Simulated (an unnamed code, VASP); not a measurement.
# CuC2: VASP beside the unnamed code, part 2 of 2

One calculation is typed for both programs; each brings its own data sets and cutoff. How far apart do they land? The cell is invented: As first built, before any earlier steps moved the atoms (in the runner's words): it takes the Si2Ni structure with all of its atoms replaced by other elements, volume scaled by an estimate. It may not be a known or stable phase. The cell is taken from a series of runs on this material, whose earlier steps may have relaxed, scaled, displaced or heated it; both programs get it as it stands.

VASP 6.6.1 and the unnamed code.

So far: The structure; the unnamed code: zone-centre phonons, LDA.

## Step 3: VASP: zone-centre phonons, LDA

Level of this step: LDA; plane waves and PAW (Cu, C); invented cell (VASP).

The same cell, functional (in two slightly different forms), mesh and smearing now go to VASP, with its own data sets and cutoff.

Lines of VASP's logs that name or quote its potential files are left out.

INCAR

```
SYSTEM = CuC2
PREC = Accurate
ENCUT = 520
EDIFF = 1E-08
NELM = 100
ISMEAR = -1
SIGMA = 0.05
LREAL = .FALSE.
ALGO = Normal
GGA = CA
NBANDS = 15
LASPH = .TRUE.
LORBIT = 11
LWAVE = .FALSE.
LCHARG = .FALSE.
KPAR = 2
ISIF = 2
IBRION = 8
```

POSCAR

```
CuC2
1.0
    0.0000000000      2.3476160804      2.3476160804
    2.3476160804      0.0000000000      2.3476160804
    2.3476160804      2.3476160804      0.0000000000
Cu C
1 2
Direct
    0.0000000000      0.0000000000      0.0000000000
    0.2500000000      0.2500000000      0.2500000000
    0.7500000000      0.7500000000      0.7500000000
```

KPOINTS

```
Automatic mesh
0
Gamma
8 8 8
0 0 0
```

PAW data sets: Cu and C (LDA family, release 64).

Command:

```
$ mpirun -np 2 vasp_std
```

Numbers of over 12 decimals in the logs are rounded to 6 here.

Log:

```text
[banner, memory and clock lines left out]
running    2 mpi-ranks, on    1 nodes
 distrk:  each k-point on    1 cores,    2 groups
 distr:  one band on    1 cores,    1 groups

 POSCAR found type information on POSCAR CuC
 POSCAR found :  2 types and       3 ions
 LDA part: xc-table for (Slater(with rela. corr.)+CA(PZ))
 , standard interpolation
 POSCAR, INCAR and KPOINTS ok, starting setup
 FFT: planning ... GRIDC
 FFT: planning ... GRID_SOFT
 FFT: planning ... GRID
 WAVECAR not read
 entering main loop
       N       E                     dE             d eps       ncg     rms          rms(c)
DAV:   1     0.955276741607E+02    0.95528E+02   -0.91404E+03   886   0.172E+03
DAV:   2    -0.164758846755E+02   -0.11200E+03   -0.10400E+03  1024   0.308E+02
DAV:   3    -0.236853206549E+02   -0.72094E+01   -0.67883E+01  1057   0.752E+01
DAV:   4    -0.238690829389E+02   -0.18376E+00   -0.18321E+00  1083   0.119E+01
DAV:   5    -0.238730957613E+02   -0.40128E-02   -0.40126E-02  1132   0.174E+00    0.267E+01
DAV:   6    -0.364786386886E+02   -0.12606E+02   -0.15592E+02   885   0.469E+02    0.225E+01
DAV:   7    -0.195838684260E+02    0.16895E+02   -0.30401E+01  1052   0.157E+02    0.949E+00
DAV:   8    -0.178616353776E+02    0.17222E+01   -0.28473E+00  1216   0.621E+01    0.429E+00
DAV:   9    -0.175130311037E+02    0.34860E+00   -0.13645E+00  1364   0.418E+01    0.743E-01
DAV:  10    -0.175709313462E+02   -0.57900E-01   -0.28305E-01  1368   0.103E+01    0.191E+00
DAV:  11    -0.175203211970E+02    0.50610E-01   -0.13250E-01  1089   0.151E+01    0.225E-01
DAV:  12    -0.175211296902E+02   -0.80849E-03   -0.18536E-02  1257   0.311E+00    0.198E-01
DAV:  13    -0.175209286009E+02    0.20109E-03   -0.58618E-03  1003   0.261E+00    0.194E-01
DAV:  14    -0.175204043058E+02    0.52430E-03   -0.76281E-04  1119   0.122E+00    0.347E-02
DAV:  15    -0.175204020581E+02    0.22476E-05   -0.85077E-05  1255   0.107E-01    0.268E-02
DAV:  16    -0.175203937080E+02    0.83502E-05   -0.16462E-05  1129   0.143E-01    0.114E-02
DAV:  17    -0.175203916630E+02    0.20450E-05   -0.60156E-06  1392   0.793E-02    0.223E-03
DAV:  18    -0.175203917026E+02   -0.39539E-07   -0.10859E-06  1311   0.149E-02    0.256E-04
DAV:  19    -0.175203917105E+02   -0.79169E-08   -0.90406E-09   618   0.345E-03
   1 F= -.17520392E+02 E0= -.17508472E+02  d E =-.238398E-01
 Linear response reoptimize wavefunctions to high precision
DAV:   1    -0.175203917072E+02    0.32851E-08   -0.51612E-09  1104   0.235E-03
DAV:   2    -0.175203917073E+02   -0.13324E-09   -0.10975E-09   571   0.300E-04
DAV:   3    -0.175203917073E+02    0.40473E-10   -0.72978E-11   491   0.919E-05
 Linear response DOF=           2
 Linear response progress:
  Degree of freedom:   1/  2
       N       E                     dE             d eps       ncg     rms          rms(c)
RMM:   1    -0.238819028200E+00   -0.23882E+00   -0.95302E-02  2576   0.654E+00
RMM:   2    -0.237021716458E+00    0.17973E-02   -0.14136E-02  2531   0.194E+00    0.218E-01
RMM:   3    -0.237622159951E+00   -0.60044E-03   -0.32137E-03  2735   0.473E-01    0.137E-01
RMM:   4    -0.238010895272E+00   -0.38874E-03   -0.10733E-03  2746   0.282E-01    0.237E-02
RMM:   5    -0.237875824918E+00    0.13507E-03   -0.70319E-05  2711   0.718E-02    0.981E-03
RMM:   6    -0.237879775085E+00   -0.39502E-05   -0.42552E-06  2542   0.314E-02    0.774E-03
RMM:   7    -0.237899050764E+00   -0.19276E-04   -0.26369E-06  2498   0.178E-02    0.232E-03
RMM:   8    -0.237886707749E+00    0.12343E-04   -0.15931E-07  2913   0.519E-03    0.906E-04
RMM:   9    -0.237877032519E+00    0.96752E-05   -0.38614E-08  2882   0.184E-03    0.874E-05
RMM:  10    -0.237877805187E+00   -0.77267E-06   -0.40967E-09  2888   0.506E-04    0.434E-05
RMM:  11    -0.237877509622E+00    0.29556E-06   -0.97671E-09  2824   0.196E-04    0.120E-05
RMM:  12    -0.237877391689E+00    0.11793E-06   -0.21840E-08  2953   0.108E-04    0.577E-06
RMM:  13    -0.237877406737E+00   -0.15048E-07   -0.20408E-08  2714   0.751E-05    0.967E-07
RMM:  14    -0.237877398970E+00    0.77671E-08   -0.15215E-08  2965   0.637E-05    0.504E-07
 first order change of Fermi-energy  -0.40085E-03
 force on displaced ion       1 direction 1 :  -9.949   0.000   0.000
 Linear response progress:
  Degree of freedom:   2/  2
       N       E                     dE             d eps       ncg     rms          rms(c)
RMM:   1    -0.110784859127E+00   -0.11078E+00   -0.16278E-02  5374   0.396E+00
RMM:   2    -0.102798588990E+00    0.79863E-02   -0.11546E-02  4068   0.156E+00    0.925E-02
RMM:   3    -0.103544441112E+00   -0.74585E-03   -0.37258E-03  4731   0.489E-01    0.433E-02
RMM:   4    -0.103614713098E+00   -0.70272E-04   -0.99666E-05  4748   0.107E-01    0.159E-02
RMM:   5    -0.103663159675E+00   -0.48447E-04   -0.13791E-05  4790   0.321E-02    0.371E-03
RMM:   6    -0.103661506287E+00    0.16534E-05   -0.11895E-07  4662   0.938E-03    0.101E-03
RMM:   7    -0.103659844484E+00    0.16618E-05   -0.41021E-07  4316   0.435E-03    0.688E-04
RMM:   8    -0.103658671505E+00    0.11730E-05    0.17472E-07  4340   0.211E-03    0.297E-04
RMM:   9    -0.103658021443E+00    0.65006E-06   -0.58200E-08  4908   0.878E-04    0.153E-04
RMM:  10    -0.103657757168E+00    0.26427E-06   -0.27119E-08  4719   0.320E-04    0.327E-05
RMM:  11    -0.103657717700E+00    0.39469E-07   -0.75708E-09  4847   0.154E-04    0.986E-06
RMM:  12    -0.103657705541E+00    0.12159E-07   -0.72962E-09  4833   0.887E-05    0.271E-06
RMM:  13    -0.103657679977E+00    0.25564E-07   -0.85251E-09  5003   0.673E-05    0.108E-06
RMM:  14    -0.103657681417E+00   -0.14400E-08   -0.74166E-09  4179   0.595E-05    0.201E-07
 first order change of Fermi-energy   0.61445E-04
 force on displaced ion       2 direction 1 :   0.111  -0.000  -0.000
 Linear response finished
```

OUTCAR, selected parts (step 3):

```text
ion  position               nearest neighbor table
   1  0.000  0.000  0.000-   3 2.03   3 2.03   3 2.03   2 2.03   3 2.03   2 2.03   2 2.03   2 2.03

  LATTYP: Found a face centered cubic cell.
 ALAT       =     4.6952321608

 Subroutine GETGRP returns: Found 48 space group operations
 (whereof 48 operations were pure point group operations)

The static configuration has the point symmetry O_h .

 Found     29 irreducible k-points:

   k-points           NKPTS =     29   k-points in BZ     NKDIM =     29   number of bands    NBANDS=     15

   dimension x,y,z NGX =    28 NGY =   28 NGZ =   28
   dimension x,y,z NGXF=    56 NGYF=   56 NGZF=   56

   ENCUT  =  520.0 eV  38.22 Ry    6.18 a.u.   6.17  6.17  6.17*2*pi/ulx,y,z

   NELECT =      19.0000    total number of electrons

 k-points in reciprocal lattice and weights: Automatic mesh
   0.00000000  0.00000000  0.00000000       0.002
   0.12500000  0.00000000  0.00000000       0.016
   0.25000000  0.00000000  0.00000000       0.016
   0.37500000  0.00000000  0.00000000       0.016
   0.50000000  0.00000000  0.00000000       0.008
   0.12500000  0.12500000  0.00000000       0.012
   0.25000000  0.12500000  0.00000000       0.047
   0.37500000  0.12500000  0.00000000       0.047
   0.50000000  0.12500000  0.00000000       0.047
[...]
-0.37500000  0.50000000  0.12500000       0.023
  -0.25000000  0.50000000  0.25000000       0.012

 average (electrostatic) potential at core
       1 -66.2230       2 -52.8133       3 -52.8133

  Total       -0.0253469     -0.0253469     -0.0253469      0.0000000      0.0000000      0.0000000
  in kB       -1.5693687     -1.5693687     -1.5693687      0.0000000      0.0000000      0.0000000
  external PRESSURE =      -1.5693687 kB  Pullay stress =       0.0000000 kB

  energy-cutoff  :      520.00
  volume of cell :       25.88
      direct lattice vectors                 reciprocal lattice vectors
     0.000000000  2.347616080  2.347616080    -0.212982014  0.212982014  0.212982014
     2.347616080  0.000000000  2.347616080     0.212982014 -0.212982014  0.212982014
     2.347616080  2.347616080  0.000000000     0.212982014  0.212982014 -0.212982014

 POSITION                                       TOTAL-FORCE (eV/Angst)
 -----------------------------------------------------------------------------------
      0.00000      0.00000      0.00000         0.000000     -0.000000     -0.000000
      1.17381      1.17381      1.17381        -0.000000      0.000000     -0.000000
      3.52142      3.52142      3.52142         0.000000      0.000000      0.000000
 -----------------------------------------------------------------------------------
    total drift:                               -0.000000     -0.000000      0.000000

 Eigenvectors and eigenvalues of the dynamical matrix
 ----------------------------------------------------

   1 f  =   11.779817 THz    74.014771 2PiTHz  392.932390 cm-1    48.717385 meV
             X         Y         Z           dx          dy          dz
      0.000000  0.000000  0.000000    -0.005185   -0.525104    0.000000
      1.173808  1.173808  1.173808     0.005942    0.601734   -0.000000
      3.521424  3.521424  3.521424     0.005942    0.601734   -0.000000

   2 f  =   11.779817 THz    74.014771 2PiTHz  392.932390 cm-1    48.717385 meV
             X         Y         Z           dx          dy          dz
      0.000000  0.000000  0.000000     0.000000    0.000000    0.525130
      1.173808  1.173808  1.173808    -0.000000   -0.000000   -0.601763
      3.521424  3.521424  3.521424    -0.000000   -0.000000   -0.601763

   3 f  =   11.779817 THz    74.014771 2PiTHz  392.932390 cm-1    48.717385 meV
             X         Y         Z           dx          dy          dz
      0.000000  0.000000  0.000000     0.525104   -0.005185    0.000000
      1.173808  1.173808  1.173808    -0.601734    0.005942    0.000000
      3.521424  3.521424  3.521424    -0.601734    0.005942   -0.000000

   4 f/i=    0.018961 THz     0.119133 2PiTHz    0.632460 cm-1     0.078415 meV
             X         Y         Z           dx          dy          dz
      0.000000  0.000000  0.000000    -0.010040   -0.066711   -0.848344
      1.173808  1.173808  1.173808    -0.004381   -0.029108   -0.370154
      3.521424  3.521424  3.521424    -0.004381   -0.029108   -0.370154

   5 f/i=    0.018961 THz     0.119133 2PiTHz    0.632460 cm-1     0.078415 meV
             X         Y         Z           dx          dy          dz
      0.000000  0.000000  0.000000     0.817842    0.233637   -0.028051
      1.173808  1.173808  1.173808     0.356846    0.101942   -0.012239
      3.521424  3.521424  3.521424     0.356846    0.101942   -0.012239

   6 f/i=    0.018961 THz     0.119133 2PiTHz    0.632460 cm-1     0.078415 meV
             X         Y         Z           dx          dy          dz
      0.000000  0.000000  0.000000     0.235100   -0.815599    0.061353
      1.173808  1.173808  1.173808     0.102580   -0.355867    0.026770
      3.521424  3.521424  3.521424     0.102580   -0.355867    0.026770

   7 f/i=   10.247697 THz    64.388178 2PiTHz  341.826369 cm-1    42.381049 meV
             X         Y         Z           dx          dy          dz
      0.000000  0.000000  0.000000    -0.000000   -0.000000    0.000000
      1.173808  1.173808  1.173808    -0.000000    0.000000    0.707107
      3.521424  3.521424  3.521424     0.000000   -0.000000   -0.707107

   8 f/i=   10.247697 THz    64.388178 2PiTHz  341.826369 cm-1    42.381049 meV
             X         Y         Z           dx          dy          dz
      0.000000  0.000000  0.000000    -0.000000    0.000000    0.000000
      1.173808  1.173808  1.173808     0.707092    0.004527    0.000000
      3.521424  3.521424  3.521424    -0.707092   -0.004527    0.000000

   9 f/i=   10.247697 THz    64.388178 2PiTHz  341.826369 cm-1    42.381049 meV
             X         Y         Z           dx          dy          dz
      0.000000  0.000000  0.000000    -0.000000    0.000000   -0.000000
      1.173808  1.173808  1.173808    -0.004527    0.707092   -0.000000
      3.521424  3.521424  3.521424     0.004527   -0.707092    0.000000

 ELASTIC MODULI CONTR FROM IONIC RELAXATION (kBar)
 Direction    XX          YY          ZZ          XY          YZ          ZX
 --------------------------------------------------------------------------------
 XX          -0.0000      0.0000     -0.0000      0.0000      0.0000     -0.0000
 YY          -0.0000      0.0000     -0.0000      0.0000      0.0000     -0.0000
 ZZ           0.0000      0.0000      0.0000      0.0000     -0.0000     -0.0000
 XY           0.0000      0.0000      0.0000      0.0000     -0.0000     -0.0000
 YZ           0.0000     -0.0000      0.0000     -0.0000      0.0000      0.0000
 ZX          -0.0000     -0.0000     -0.0000     -0.0000      0.0000     -0.0000
 --------------------------------------------------------------------------------
```

## Step 4: Side by side

Known differences besides the potentials themselves: the two LDA forms differ slightly; the data sets hold 27 valence electrons in the unnamed code (default PAW (the set named soft_2) files) and 19 in VASP; the cutoff is 420 eV in the unnamed code and 520 eV in VASP; VASP's log shows a relativistic correction to its local exchange, the unnamed code's none. Total energies have different zeros and are not compared.

The two programs side by side:

| quantity | unnamed code | VASP | difference |
| --- | --- | --- | --- |
| optical mode 1 to 3 (imaginary, printed as negative) (cm⁻¹) | -294.5 | -341.8 | +47.3 |
| optical mode 4 to 6 (cm⁻¹) | 391.9 | 392.9 | -0.27 % |

Modes are paired by rising frequency and degeneracy, not by their patterns, so a pair may still set unlike modes beside each other.

## Step 5: Further runs

Further runs change the set-up of one program: the unnamed code's method, potentials or start, or VASP's data sets, cutoff or form of LDA. The table gives the unnamed code less VASP for each quantity, since a change that brings one quantity closer may part another.

| run | optical mode 1 to 3 (imaginary, printed as negative) (cm⁻¹) | optical mode 4 to 6 (%) |
| --- | --- | --- |
| as above | 47 | -0.27 |
| VASP with the data sets Cu_sv_GW and C_GW and a cutoff of 750 eV | -5.0 | -0.67 |
| VASP with the data sets Cu and C_h and a cutoff of 1190 eV | 48 | -0.38 |

## Step 6: What came out

```
r.m.s. difference of the optical zone-centre modes, each program's sorted by frequency (zone-centre phonons, LDA) : 33 cm⁻¹
```

In words: The r.m.s. difference of the optical zone-centre modes, each program's sorted by frequency is 33 cm⁻¹ (zone-centre phonons, LDA). Zone-centre phonons, LDA, VASP with the data sets Cu_sv_GW and C_GW and a cutoff of 750 eV: the difference in optical mode 1 to 3 (imaginary, printed as negative) goes from 47 to -5.0 cm⁻¹; the difference in optical mode 4 to 6 goes from -0.27 to -0.67 %. Zone-centre phonons, LDA, VASP with the data sets Cu and C_h and a cutoff of 1190 eV: the difference in optical mode 4 to 6 goes from -0.27 to -0.38 %. Such differences can come from data sets, numerical settings and the points named under the comparisons, not from the functional's error against experiment.

[Lines on the potential files, build, host, timing and source positions are cut from VASP's logs without a mark.]

[Logs are printed without paths, hosts, clocks, repeated set-up lines and the standing remarks that a program may print on its own settings, such as how far it seeks lower states.]

[Hosts, paths, dates, database ids (printed as entryN), source tags and the programs' standing remarks are cut or masked in the printed files.]
